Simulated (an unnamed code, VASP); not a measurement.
# Cross-check of AlN between VASP and the unnamed code, part 2 of 2

Wanted: the spread between two codes on one cell, functional and k mesh. The cell is generated by rule, not measured, and may not be a known phase. Of the first pair: The structure shown is the start of the unnamed-code relaxation below; VASP solves that cell, so the two are compared at the walk's first step.

VASP 6.6.1 and the unnamed code.

So far: Set-up; the unnamed code: relaxation, r2SCAN; VASP: single point, r2SCAN, start cell, pair 1.

### Step 3. VASP: single point, r2SCAN, start cell, pair 1 (continued)

Level of this step: r2SCAN; plane waves and PAW (Al, N); invented cell (VASP).

Numbers of over 12 decimals in the logs are rounded to 6 here.

From OUTCAR (step 3):

```text
ion  position               nearest neighbor table
   1  0.000  0.000  0.000-   4 1.88   6 1.93   6 1.93   6 1.93   3 3.10   2 3.10   2 3.10   3 3.10
                             3 3.10   2 3.10
   2  0.333  0.667  0.333-   5 1.88   4 1.93   4 1.93   4 1.93   1 3.10   3 3.10   1 3.10   1 3.10
                             3 3.10   3 3.10
   3  0.667  0.333  0.667-   6 1.88   5 1.93   5 1.93   5 1.93   1 3.10   2 3.10   1 3.10   1 3.10
                             2 3.10   2 3.10
   4  0.000  0.000  0.250-   1 1.88   2 1.93   2 1.93   2 1.93
   5  0.333  0.667  0.583-   2 1.88   3 1.93   3 1.93   3 1.93
   6  0.667  0.333  0.917-   3 1.88   1 1.93   1 1.93   1 1.93

  LATTYP: Found a hexagonal cell.
 ALAT       =     3.1640000000
 C/A-ratio  =     2.3800916561

 Subroutine GETGRP returns: Found  6 space group operations
 (whereof  6 operations were pure point group operations)

The static configuration has the point symmetry C_3v.

 Found     35 irreducible k-points:

   k-points           NKPTS =     35   k-points in BZ     NKDIM =     35   number of bands    NBANDS=     18

   dimension x,y,z NGX =    28 NGY =   28 NGZ =   60
   dimension x,y,z NGXF=    56 NGYF=   56 NGZF=  120

   ENCUT  =  580.0 eV  42.63 Ry    6.53 a.u.   6.21  6.21 14.79*2*pi/ulx,y,z

   NELECT =      24.0000    total number of electrons

 k-points in reciprocal lattice and weights: Automatic mesh
   0.00000000  0.00000000  0.00000000       0.004
   0.12500000 -0.00000000  0.00000000       0.023
   0.25000000 -0.00000000  0.00000000       0.023
   0.37500000 -0.00000000  0.00000000       0.023
   0.50000000 -0.00000000  0.00000000       0.012
   0.12500000  0.12500000  0.00000000       0.023
   0.25000000  0.12500000  0.00000000       0.047
   0.37500000  0.12500000  0.00000000       0.047
   0.25000000  0.25000000  0.00000000       0.023
[...]
0.25000000  0.25000000  0.50000000       0.023
   0.37500000  0.25000000  0.50000000       0.023

 average (electrostatic) potential at core
       1 -75.1278       2 -75.1278       3 -75.1278       4 -63.2481       5 -63.2481
       6 -63.2481

 E-fermi :   7.2862

 k-point     1 :       0.0000    0.0000    0.0000
  band No.  band energies     occupation
    ...
      8       4.8284      2.00000
      9       4.8284      2.00000
     10       5.2482      2.00000
     11       5.2482      2.00000
     12       5.3870      2.00000
     13       9.7629      0.00000
     14      12.4990      0.00000
     15      12.4990      0.00000
     16      16.4015      0.00000
     17      16.4015      0.00000
    ...

 k-point     2 :       0.1250   -0.0000    0.0000
  band No.  band energies     occupation
    ...
      8       4.4462      2.00000
      9       4.4499      2.00000
     10       4.9037      2.00000
     11       5.1132      2.00000
     12       5.3020      2.00000
     13      10.6664      0.00000
     14      12.6775      0.00000
     15      13.0993      0.00000
     16      15.4190      0.00000
     17      15.5250      0.00000
    ...

 k-point     3 :       0.2500   -0.0000    0.0000
  band No.  band energies     occupation
    ...
      8       3.6398      2.00000
      9       3.9538      2.00000
     10       4.7235      2.00000
     11       4.8093      2.00000
     12       5.0204      2.00000
     13      11.3705      0.00000
     14      12.0837      0.00000
     15      13.6385      0.00000
     16      14.8270      0.00000
     17      15.8427      0.00000
    ...

  Total       -5.0629845     -5.0629831     -0.0264510     -0.0000000      0.0000000      0.0000000
  in kB     -124.2463104   -124.2462762     -0.6491106     -0.0000000      0.0000000      0.0000000
  external PRESSURE =     -83.0472324 kB  Pullay stress =       0.0000000 kB

  energy-cutoff  :      580.00
  volume of cell :       65.29
      direct lattice vectors                 reciprocal lattice vectors
     3.164000000  0.000000000  0.000000000     0.316055626  0.182474826  0.000000000
    -1.582000000  2.740104000  0.000000000     0.000000000  0.364949652  0.000000000
     0.000000000  0.000000000  7.530610000     0.000000000  0.000000000  0.132791367

 POSITION                                       TOTAL-FORCE (eV/Angst)
 -----------------------------------------------------------------------------------
      0.00000      0.00000      0.00000         0.000000      0.000000     -0.257812
     -0.00000      1.82674      2.51020         0.000000      0.000000     -0.257812
      1.58200      0.91337      5.02041         0.000000      0.000000     -0.257812
      0.00000      0.00000      1.88265        -0.000000      0.000000      0.257812
     -0.00000      1.82674      4.39286         0.000000     -0.000000      0.257812
      1.58200      0.91337      6.90306        -0.000000     -0.000000      0.257812
 -----------------------------------------------------------------------------------
    total drift:                                0.000000     -0.000025     -0.034096

  FREE ENERGIE OF THE ION-ELECTRON SYSTEM (eV)
  ---------------------------------------------------
  free  energy   TOTEN  =       -57.4157778671 eV

  energy  without entropy=      -57.4157778671  energy(sigma->0) =      -57.41577787

 total charge
# of ion       s       p       d       tot
------------------------------------------
    1        0.362   0.431   0.000   0.792
    2        0.362   0.431   0.000   0.792
    3        0.362   0.431   0.000   0.792
    4        1.226   2.634   0.000   3.860
    5        1.226   2.634   0.000   3.860
    6        1.226   2.634   0.000   3.860
--------------------------------------------------
tot          4.762   9.196   0.000  13.957

[... 3 further parts left out ...]
```

The run ends at a pressure of -8.30 GPa, with forces up to 0.26 eV/Å.

### Step 4. Comparison

Known differences besides the potentials themselves: VASP keeps PBE cores, the unnamed code makes them for the functional; fixed occupations in the unnamed code, narrow Gaussian smearing in VASP; the cutoff is 500 eV in the unnamed code and 580 eV in VASP. Total energies have different zeros and are not compared.

Forces (eV/Å; atoms numbered as in POSCAR):

```
atom       unnamed x, y, z          VASP x, y, z
 Al1  0.000, 0.000, -0.251  0.000, 0.000, -0.258
 Al2  0.000, 0.000, -0.251  0.000, 0.000, -0.258
 Al3  0.000, 0.000, -0.251  0.000, 0.000, -0.258
  N4   0.000, 0.000, 0.251   0.000, 0.000, 0.258
  N5   0.000, 0.000, 0.251   0.000, 0.000, 0.258
  N6   0.000, 0.000, 0.251   0.000, 0.000, 0.258
```

The forces differ by 4.0 meV/Å r.m.s., which is 2.7 % of the r.m.s. force of 0.149 eV/Å (both taken over all components).

### Step 5. The unnamed code: relaxation, r2SCAN

This run makes the geometry at which the two programs are then compared. The cell compared in this pair holds 65.10 Å³, against 65.29 Å³ for the pair before.

The structure compared here is the end of the unnamed-code relaxation.

This is the run of step 2 again, met here at its other cell.

### Step 6. VASP: single point, r2SCAN, cell relaxed in part, pair 2

The same cell, functional and mesh now go to VASP, with its own data sets.

The input, INCAR:

```
SYSTEM = AlN
PREC = Accurate
ENCUT = 660
EDIFF = 1E-06
NELM = 120
ISMEAR = 0
SIGMA = 0.01
LREAL = .FALSE.
ALGO = Normal
METAGGA = R2SCAN
LASPH = .TRUE.
NBANDS = 18
LORBIT = 11
LWAVE = .FALSE.
LCHARG = .FALSE.
ISIF = 2
GGA_COMPAT = .FALSE.
EFERMI = MIDGAP
LMIXTAU = .TRUE.
KPAR = 2
```

The input, POSCAR:

```
AlN
1.0
    3.1640000000      0.0000000000      0.0000000000
   -1.5820000000      2.7401043776      0.0000000000
    0.0000000000      0.0000000000      7.5090904776
Al N
3 3
Direct
    1.0000000000      1.0000000000      0.9987215093
    0.3333333333      0.6666666667      0.3320548426
    0.6666666667      0.3333333333      0.6653881759
    1.0000000000      1.0000000000      0.2512784907
    0.3333333333      0.6666666667      0.5846118241
    0.6666666667      0.3333333333      0.9179451574
```

The input, KPOINTS:

```
Automatic mesh
0
Gamma
8 8 4
0 0 0
```

The projector-augmented-wave data sets are Al and N (PBE family, release 64).

Run with:

```sh
mpirun -np 2 vasp_std
```

The program printed:

```text
[banner, memory and clock lines left out]
running    2 mpi-ranks, on    1 nodes
[...]
[... a notice as in an earlier step ...]

 LDA part: xc-table for (None), standard interpolation
 POSCAR, INCAR and KPOINTS ok, starting setup
[...]
entering main loop
       N       E                     dE             d eps       ncg     rms          rms(c)
DAV:   1     0.912825064180E+02    0.91283E+02   -0.13448E+04  1260   0.147E+03
DAV:   2    -0.613749793712E+02   -0.15266E+03   -0.14795E+03  1648   0.293E+02
DAV:   3    -0.702474150936E+02   -0.88724E+01   -0.88440E+01  1674   0.800E+01
DAV:   4    -0.703219358162E+02   -0.74521E-01   -0.74475E-01  1750   0.777E+00
[...]
DAV:  19    -0.574200729829E+02   -0.32629E-04   -0.12684E-05  1300   0.405E-02    0.139E-02
DAV:  20    -0.574200773285E+02   -0.43456E-05   -0.13197E-06  1140   0.137E-02    0.165E-03
DAV:  21    -0.574200770422E+02    0.28630E-06   -0.35623E-07   702   0.695E-03
   1 F= -.57420077E+02 E0= -.57420077E+02  d E =0.000000E+00
```

OUTCAR, selected parts (step 6):

```text
  Total       -4.8215633     -4.8215633     -0.1176004     -0.0000000      0.0000000      0.0000000
  in kB     -118.6608730   -118.6608730     -2.8941986     -0.0000000      0.0000000      0.0000000
  external PRESSURE =     -80.0719816 kB  Pullay stress =       0.0000000 kB

 POSITION                                       TOTAL-FORCE (eV/Angst)
 -----------------------------------------------------------------------------------
      0.00000      0.00000      7.49949        -0.000000     -0.000000     -0.002757
     -0.00000      1.82674      2.49343         0.000000     -0.000000     -0.002757
      1.58200      0.91337      4.99646        -0.000000     -0.000000     -0.002757
      0.00000      0.00000      1.88687        -0.000000     -0.000000      0.002757
     -0.00000      1.82674      4.38990         0.000000      0.000000      0.002757
      1.58200      0.91337      6.89293         0.000000      0.000000      0.002757
 -----------------------------------------------------------------------------------
    total drift:                                0.000000     -0.000000      0.000736

  FREE ENERGIE OF THE ION-ELECTRON SYSTEM (eV)
  ---------------------------------------------------
  free  energy   TOTEN  =       -57.4200770422 eV

  energy  without entropy=      -57.4200770422  energy(sigma->0) =      -57.42007704

[... 1 part as in an earlier step ...]

[... 2 further parts left out ...]
[key lines of the parts left out:]
E-fermi :   7.3467
```

The run ends at a pressure of -8.01 GPa, with forces up to 0.0028 eV/Å.

### Step 7. Differences

What differs besides the data sets and the points named for the pairs above, as far as they apply: the cutoff is 500 eV in the unnamed code and 660 eV in VASP; the unnamed code's pressure holds a Pulay correction, VASP's none. Total energies have different zeros and are not compared.

Compared:

```
              quantity  unnamed  VASP  difference
        pressure (GPa)   -7.65  -8.01       +0.36
gap on the k mesh (eV)   3.729  3.722      +0.007
```

The largest component of a force difference here is 2 meV/Å. A gap on the mesh is an upper bound, since the band edges may lie between its points.

### Step 8. Summary of results

| Property | Result |
| --- | --- |
| r.m.s. force difference (single point, r2SCAN, start cell, pair 1) | 4.0 meV/Å |
| difference in gap on the k mesh (single point, r2SCAN, cell relaxed in part, pair 2) | 0.0070 eV |

**Reading.** The r.m.s. force difference is 4.0 meV/Å (single point, r2SCAN, start cell, pair 1), within the 12 meV/Å picked in this series as the mark of a large difference. How closely two codes agree says nothing of how well the functional describes the real material.

[Lines on the potential files, build, host, timing and source positions are cut from VASP's logs without a mark.]

[Logs are printed without paths, hosts, clocks, repeated set-up lines and the standing remarks that a program may print on its own settings, such as how far it seeks lower states.]

[Hosts, paths, dates, database ids (printed as entryN), source tags and the programs' standing remarks are cut or masked in the printed files.]

[VASP runs that did not converge can be left out without a line of their own.]
